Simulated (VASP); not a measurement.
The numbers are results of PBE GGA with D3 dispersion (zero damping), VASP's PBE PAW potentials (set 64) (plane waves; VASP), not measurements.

The input files of a VASP run:

### POSCAR
```
HfC
3.2006540
  0.0000000000   0.7071067010   0.7071067010
  0.7071067010   0.0000000000   0.7071067010
  0.7071067010   0.7071067010   0.0000000000
Hf C
1 1
direct
  0.0000000000   0.0000000000   0.0000000000
  0.5000000000   0.5000000000   0.5000000000
```

File KPOINTS:
```
kpoints
0
G
14 14 14
```

### INCAR
```
# general
SYSTEM  = HfC
PREC    = Accurate
ENCUT   = 520   # plane-wave cut-off (eV)
LREAL   = .False.   # projection in real space or not
LASPH   = .True.

# electronic loop
EDIFF   = 1E-7   # SCF stop (eV)
NELM    = 100   # most electronic steps
ALGO    = Normal
LMAXMIX = 6   # l cut-off of mixed one-centre charges

# smearing
ISMEAR  = 1
SIGMA   = 0.1

# functional
GGA     = PE   # PBE
IVDW    = 11   # D3, zero damping

# ions
ISIF    = 2

# output
LWAVE   = .False.
LCHARG  = .False.
```

POTCAR, in this order: Hf_pv C (PBE.64 set). Program: vasp_std.

Unless said otherwise, spin-orbit coupling is left out, though it shifts the bands of the heavy elements here.

Task: What does the run give for the energy per atom (σ→0), dispersion energy, pressure, band gap (on the k-mesh)?

Result: 
The energy per atom (σ→0) is -1038.4 kJ/mol of atoms. The dispersion energy is -0.604 eV. The band gap (on the k-mesh) comes out as none (metal, semimetal or under 0.01 eV) and the pressure is 17.36 GPa.

**OSZICAR**
```
...
DAV:   8    -0.209254370096E+02    0.56674E-02   -0.29267E-02  2566   0.183E+00    0.463E+00
DAV:   9    -0.209220317982E+02    0.34052E-02   -0.17472E-02  2570   0.783E-01    0.177E+00
DAV:  10    -0.209218459600E+02    0.18584E-03   -0.75587E-04  2664   0.237E-01    0.269E-01
DAV:  11    -0.209218429767E+02    0.29833E-05   -0.11179E-04  2636   0.825E-02    0.675E-02
DAV:  12    -0.209218404578E+02    0.25189E-05   -0.42323E-06  2610   0.195E-02    0.511E-02
DAV:  13    -0.209218398472E+02    0.61065E-06   -0.43238E-07  2624   0.626E-03    0.144E-03
DAV:  14    -0.209218398450E+02    0.21787E-08   -0.62524E-09  1267   0.881E-04
   1 F= -.21525482E+02 E0= -.21525429E+02  d E =-.161199E-03
```

The compound is HfC in the rock salt structure. This cell is one point of a volume scan, at 0.94 of the reference volume.
